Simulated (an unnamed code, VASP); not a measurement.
# Cross-check of ZnS (ZnS (110), 12 units) between VASP and the unnamed code

Aim: how closely do two programs agree when they are given the same cell, functional and k mesh? The cell is taken from a series of runs on this material, whose earlier steps may have relaxed, scaled, displaced or heated it; both programs get it as it stands.

Calculated with the unnamed code; plane waves, with VASP 6.6.1 beside it; PBE.

## 1. Starting point

The cell holds 24 atoms: 12 Zn and 12 S. Cell: a = 3.825 Å, b = 5.410 Å, c = 39.040 Å, α = 90.0°, β = 90.0°, γ = 90.0°. It derives from ZnS (zincblende ZnS). Vacuum lies along c.

## 2. VASP: single point, PBE

A single point takes one fixed geometry, so differences don't come from the geometry; what else differs is listed under the comparison.

Lines of VASP's logs that name or quote its potential files are left out.

File INCAR:

```
SYSTEM = ZnS
PREC = Accurate
ENCUT = 400
EDIFF = 1E-06
NELM = 120
ISMEAR = 0
SIGMA = 0.01
LREAL = .FALSE.
ALGO = Normal
GGA = PE
NBANDS = 133
LORBIT = 11
LWAVE = .FALSE.
LCHARG = .FALSE.
ISIF = 2
LDIPOL = .TRUE.
IDIPOL = 3
DIPOL = 0.5 0.5 0.5
LVHAR = .TRUE.
LASPH = .TRUE.
GGA_COMPAT = .FALSE.
EFERMI = MIDGAP
NELMDL = -8
KPAR = 4
```

File POSCAR:

```
ZnS
1.0
    3.8254476900      0.0000000000      0.0000000000
    0.0000000000      5.4100000000      0.0000000000
    0.0000000000      0.0000000000     39.0399622742
Zn S
12 12
Direct
    0.5000000000      0.5595047861      0.2387239133
    0.0000000000      0.9895491328      0.2746985593
    0.5000000000      0.4931769958      0.3275452968
    0.0000000000      0.9915457011      0.3757794785
    0.5000000000      0.4928822433      0.4259363789
    0.0000000000      0.9925535496      0.4751026040
    0.5000000000      0.4925535496      0.5248973982
    0.0000000000      0.9928822433      0.5740636232
    0.5000000000      0.4915457011      0.6242205237
    0.0000000000      0.9931769958      0.6724547053
    0.5000000000      0.4895491328      0.7253014428
    0.0000000000      0.0595047861      0.7612760889
    0.0000000000      0.7592245086      0.2241349085
    0.5000000000      0.2424217632      0.2777995036
    0.0000000000      0.7464523395      0.3260287872
    0.5000000000      0.2436924455      0.3765229477
    0.0000000000      0.7446186583      0.4255632492
    0.5000000000      0.2443778761      0.4753569278
    0.0000000000      0.7443778761      0.5246430743
    0.5000000000      0.2446186583      0.5744367530
    0.0000000000      0.7436924455      0.6234770544
    0.5000000000      0.2464523395      0.6739712150
    0.0000000000      0.7424217632      0.7222004986
    0.5000000000      0.2592245086      0.7758650937
```

File KPOINTS:

```
Automatic mesh
0
Gamma
8 6 1
0 0 0
```

The projector-augmented-wave data sets are Zn and S (PBE family, release 64).

The run is started by

```console
mpirun -np 4 vasp_std
```

Numbers of over 12 decimals in the logs are rounded to 6 here.

What it wrote:

```text
[banner, memory and clock lines left out]
running    4 mpi-ranks, on    1 nodes
 distrk:  each k-point on    1 cores,    4 groups
 distr:  one band on    1 cores,    1 groups

 POSCAR found type information on POSCAR ZnS
 POSCAR found :  2 types and      24 ions
|                                                                             |
|               ----> ADVICE to this user running VASP <----                  |
|                                                                             |
|     You have a (more or less) 'large supercell' and for larger cells it     |
|     might be more efficient to use real-space projection operators.         |
|     Therefore, try LREAL= Auto in the INCAR file.                           |
|     Mind: For very accurate calculation, you might also keep the            |
|     reciprocal projection scheme (i.e. LREAL=.FALSE.).                      |
|                                                                             |

 LDA part: xc-table for (Slater+PW92), standard interpolation
 POSCAR, INCAR and KPOINTS ok, starting setup
 FFT: planning ... GRIDC
 FFT: planning ... GRID_SOFT
 FFT: planning ... GRID
 WAVECAR not read
 entering main loop
       N       E                     dE             d eps       ncg     rms          rms(c)
DAV:   1     0.165085040378E+04    0.16509E+04   -0.81911E+04  5480   0.139E+03
DAV:   2     0.181074606497E+03   -0.14698E+04   -0.13956E+04  5680   0.353E+02
DAV:   3    -0.691265556268E+02   -0.25020E+03   -0.24704E+03  5894   0.152E+02
DAV:   4    -0.861043525246E+02   -0.16978E+02   -0.16855E+02  6144   0.372E+01
DAV:   5    -0.866543348721E+02   -0.54998E+00   -0.54902E+00  6688   0.627E+00
DAV:   6    -0.866773816421E+02   -0.23047E-01   -0.23038E-01  6496   0.123E+00
DAV:   7    -0.866785779013E+02   -0.11963E-02   -0.11961E-02  7024   0.262E-01
DAV:   8    -0.866786353828E+02   -0.57481E-04   -0.57478E-04  6672   0.504E-02    0.233E+01
DAV:   9    -0.809300045961E+02    0.57486E+01   -0.11613E+01  7671   0.441E+01    0.184E+01
DAV:  10    -0.815049303541E+02   -0.57493E+00   -0.17889E+01  5859   0.978E+00    0.682E+00
DAV:  11    -0.811292941574E+02    0.37564E+00   -0.14973E+00  6503   0.822E+00    0.222E+00
DAV:  12    -0.811147167121E+02    0.14577E-01   -0.40541E-01  6707   0.492E+00    0.819E-01
DAV:  13    -0.811169188634E+02   -0.22022E-02   -0.39408E-02  6256   0.226E+00    0.536E-01
DAV:  14    -0.811180028691E+02   -0.10840E-02   -0.75974E-03  5976   0.416E-01    0.433E-01
[...]
DAV:  22    -0.811198305963E+02   -0.67642E-05   -0.21775E-06  4016   0.155E-02    0.443E-03
DAV:  23    -0.811198379788E+02   -0.73825E-05   -0.72730E-07  3920   0.973E-03    0.195E-03
DAV:  24    -0.811198464098E+02   -0.84310E-05   -0.85373E-07  3904   0.345E-03    0.134E-03
DAV:  25    -0.811198516220E+02   -0.52121E-05   -0.29586E-07  3856   0.514E-03    0.130E-03
DAV:  26    -0.811198543795E+02   -0.27576E-05   -0.14753E-07  3848   0.423E-03    0.104E-03
DAV:  27    -0.811198559569E+02   -0.15774E-05   -0.89116E-08  3808   0.275E-03    0.609E-04
DAV:  28    -0.811198585996E+02   -0.26427E-05   -0.13413E-07  3633   0.200E-03    0.510E-04
DAV:  29    -0.811198591258E+02   -0.52616E-06   -0.32976E-08  3832   0.173E-03
   1 F= -.81119859E+02 E0= -.81119859E+02  d E =0.000000E+00
```

From OUTCAR (step 2):

```text
ion  position               nearest neighbor table
   1  0.500  0.560  0.239-  13 2.27  13 2.27  14 2.30
   2  0.000  0.990  0.275-  13 2.33  14 2.35  14 2.35  15 2.40
   3  0.500  0.493  0.328-  16 2.34  15 2.35  15 2.35  14 2.37
   4  0.000  0.992  0.376-  16 2.35  16 2.35  15 2.35  17 2.36
   5  0.500  0.493  0.426-  17 2.35  17 2.35  18 2.35  16 2.35
   6  0.000  0.993  0.475-  18 2.35  18 2.35  17 2.35  19 2.35
   7  0.500  0.493  0.525-  19 2.35  19 2.35  20 2.35  18 2.35
   8  0.000  0.993  0.574-  20 2.35  20 2.35  19 2.35  21 2.35
   9  0.500  0.492  0.624-  21 2.35  21 2.35  22 2.35  20 2.36
  10  0.000  0.993  0.672-  21 2.34  22 2.35  22 2.35  23 2.37
  11  0.500  0.490  0.725-  24 2.33  23 2.35  23 2.35  22 2.40
  12  0.000  0.060  0.761-  24 2.27  24 2.27  23 2.30
  13  0.000  0.759  0.224-   1 2.27   1 2.27   2 2.33
  14  0.500  0.242  0.278-   1 2.30   2 2.35   2 2.35   3 2.37
  15  0.000  0.746  0.326-   4 2.35   3 2.35   3 2.35   2 2.40
  16  0.500  0.244  0.377-   3 2.34   4 2.35   4 2.35   5 2.35
  17  0.000  0.745  0.426-   5 2.35   5 2.35   6 2.35   4 2.36
  18  0.500  0.244  0.475-   6 2.35   6 2.35   5 2.35   7 2.35
  19  0.000  0.744  0.525-   7 2.35   7 2.35   8 2.35   6 2.35
  20  0.500  0.245  0.574-   8 2.35   8 2.35   7 2.35   9 2.36
  21  0.000  0.744  0.623-  10 2.34   9 2.35   9 2.35   8 2.35
  22  0.500  0.246  0.674-   9 2.35  10 2.35  10 2.35  11 2.40
  23  0.000  0.742  0.722-  12 2.30  11 2.35  11 2.35  10 2.37
  24  0.500  0.259  0.776-  12 2.27  12 2.27  11 2.33

  LATTYP: Found a simple orthorhombic cell.
 ALAT       =     3.8254476900
 B/A-ratio  =     1.4142135610
 C/A-ratio  =    10.2053316207

 Subroutine GETGRP returns: Found  4 space group operations
 (whereof  2 operations were pure point group operations)

The static configuration has the point symmetry C_1h.
 The point group associated with its full space group is C_2v.

 Found     20 irreducible k-points:

   k-points           NKPTS =     20   k-points in BZ     NKDIM =     20   number of bands    NBANDS=    133

   dimension x,y,z NGX =    28 NGY =   36 NGZ =  256
   dimension x,y,z NGXF=    56 NGYF=   72 NGZF=  512

   ENCUT  =  400.0 eV  29.40 Ry    5.42 a.u.   6.24  8.82 63.66*2*pi/ulx,y,z

   NELECT =     216.0000    total number of electrons

 k-points in reciprocal lattice and weights: Automatic mesh
   0.00000000  0.00000000  0.00000000       0.021
   0.12500000  0.00000000  0.00000000       0.042
   0.25000000  0.00000000  0.00000000       0.042
   0.37500000  0.00000000  0.00000000       0.042
   0.50000000  0.00000000  0.00000000       0.021
   0.00000000  0.16666667  0.00000000       0.042
   0.12500000  0.16666667  0.00000000       0.083
   0.25000000  0.16666667  0.00000000       0.083
   0.37500000  0.16666667  0.00000000       0.083
[...]
0.37500000  0.50000000  0.00000000       0.042
   0.50000000  0.50000000  0.00000000       0.021

 dipolmoment           0.000000      0.000000      0.000000 electrons x Angstroem

 average (electrostatic) potential at core
       1 -39.7050       2 -39.5707       3 -39.6239       4 -39.6090       5 -39.6107
       6 -39.6116       7 -39.6116       8 -39.6107       9 -39.6090      10 -39.6239
      11 -39.5707      12 -39.7050      13 -91.5164      14 -92.0006      15 -91.9060
      16 -91.9467      17 -91.9352      18 -91.9375      19 -91.9375      20 -91.9352
      21 -91.9467      22 -91.9060      23 -92.0006      24 -91.5164

 E-fermi :  -0.1818

 k-point     1 :       0.0000    0.0000    0.0000
  band No.  band energies     occupation
    ...
    104      -1.4183      2.00000
    105      -1.3707      2.00000
    106      -1.3422      2.00000
    107      -1.2937      2.00000
    108      -1.2655      2.00000
    109       0.9020      0.00000
    110       1.2773      0.00000
    111       1.7965      0.00000
    112       2.1818      0.00000
    113       2.3432      0.00000
    ...

 k-point     2 :       0.1250    0.0000    0.0000
  band No.  band energies     occupation
    ...
    104      -1.8220      2.00000
    105      -1.7012      2.00000
    106      -1.6664      2.00000
    107      -1.5245      2.00000
    108      -1.4694      2.00000
    109       1.4992      0.00000
    110       1.7867      0.00000
    111       2.2307      0.00000
    112       2.4178      0.00000
    113       2.6887      0.00000
    ...

 k-point     3 :       0.2500    0.0000    0.0000
  band No.  band energies     occupation
    ...
    104      -2.2539      2.00000
    105      -2.1094      2.00000
    106      -2.0507      2.00000
    107      -1.8562      2.00000
    108      -1.6208      2.00000
    109       2.3732      0.00000
    110       2.5224      0.00000
    111       2.5773      0.00000
    112       2.6171      0.00000
    113       2.8417      0.00000
    ...

  Total        1.7445371      1.3435360     -0.2913263      0.0000000      0.0000000      0.0000000
  in kB        3.4594088      2.6642253     -0.5776986      0.0000000      0.0000000      0.0000000
  external PRESSURE =       1.8486452 kB  Pullay stress =       0.0000000 kB

  energy-cutoff  :      400.00
  volume of cell :      807.96
      direct lattice vectors                 reciprocal lattice vectors
     3.825447690  0.000000000  0.000000000     0.261407313  0.000000000  0.000000000
     0.000000000  5.410000000  0.000000000     0.000000000  0.184842884  0.000000000
     0.000000000  0.000000000 39.039962274     0.000000000  0.000000000  0.025614779

 POSITION                                       TOTAL-FORCE (eV/Angst)
 -----------------------------------------------------------------------------------
      1.91272      3.02692      9.31977         0.000000      0.006277     -0.002267
      0.00000      5.35346     10.72422         0.000000     -0.004493     -0.002894
      1.91272      2.66809     12.78736         0.000000      0.000021      0.000812
      0.00000      5.36426     14.67042         0.000000     -0.001594     -0.001875
      1.91272      2.66649     16.62854         0.000000     -0.001031     -0.000535
      0.00000      5.36971     18.54799         0.000000     -0.001007     -0.001363
      1.91272      2.66471     20.49197         0.000000     -0.001007      0.001363
      0.00000      5.37149     22.41142         0.000000     -0.001031      0.000535
      1.91272      2.65926     24.36955         0.000000     -0.001594      0.001875
      0.00000      5.37309     26.25261         0.000000      0.000021     -0.000812
      1.91272      2.64846     28.31574         0.000000     -0.004493      0.002894
      0.00000      0.32192     29.72019         0.000000      0.006277      0.002267
      0.00000      4.10740      8.75022         0.000000      0.006621     -0.022770
      1.91272      1.31150     10.84528         0.000000     -0.006781      0.003751
      0.00000      4.03831     12.72815         0.000000      0.001337     -0.000952
      1.91272      1.31838     14.69944         0.000000      0.000221      0.002188
      0.00000      4.02839     16.61397         0.000000      0.000476      0.000099
      1.91272      1.32208     18.55792         0.000000     -0.000046     -0.000234
      0.00000      4.02708     20.48205         0.000000     -0.000046      0.000234
      1.91272      1.32339     22.42599         0.000000      0.000476     -0.000099
      0.00000      4.02338     24.34052         0.000000      0.000221     -0.002188
      1.91272      1.33331     26.31181         0.000000      0.001337      0.000952
      0.00000      4.01650     28.19468         0.000000     -0.006781     -0.003751
      1.91272      1.40240     30.28974         0.000000      0.006621      0.022770
 -----------------------------------------------------------------------------------
    total drift:                                0.000000      0.014143      0.000185

  FREE ENERGIE OF THE ION-ELECTRON SYSTEM (eV)
  ---------------------------------------------------
  free  energy   TOTEN  =       -81.1198591258 eV

  energy  without entropy=      -81.1198591258  energy(sigma->0) =      -81.11985913

 vacuum level on the upper side and lower side of the slab         4.756         4.756

 total charge
# of ion       s       p       d       tot
------------------------------------------
    1        0.563   0.436   9.787  10.786
    2        0.516   0.460   9.796  10.771
    3        0.516   0.463   9.796  10.776
    4        0.516   0.463   9.797  10.776
    5        0.516   0.465   9.797  10.779
    6        0.516   0.464   9.797  10.778
    7        0.516   0.464   9.797  10.778
    8        0.516   0.465   9.797  10.779
    9        0.516   0.463   9.797  10.776
   10        0.516   0.463   9.796  10.776
   11        0.516   0.460   9.796  10.771
   12        0.563   0.436   9.787  10.786
   13        1.333   2.386   0.000   3.719
   14        1.317   2.429   0.000   3.746
   15        1.317   2.422   0.000   3.739
   16        1.316   2.430   0.000   3.745
   17        1.316   2.428   0.000   3.744
   18        1.316   2.429   0.000   3.745
   19        1.316   2.429   0.000   3.745
   20        1.316   2.428   0.000   3.744
   21        1.316   2.430   0.000   3.745
   22        1.317   2.422   0.000   3.739
   23        1.317   2.429   0.000   3.746
   24        1.333   2.386   0.000   3.719
--------------------------------------------------
tot         22.111  34.551 117.542 174.204

[... 3 further parts left out ...]
```

[end of part 1 of 2]

[Lines on the potential files, build, host, timing and source positions are cut from VASP's logs without a mark.]

[Logs are printed without paths, hosts, clocks, repeated set-up lines and the standing remarks that a program may print on its own settings, such as how far it seeks lower states.]

[Hosts, paths, dates, database ids (printed as entryN), source tags and the programs' standing remarks are cut or masked in the printed files.]

[VASP runs that did not converge can be left out without a line of their own.]
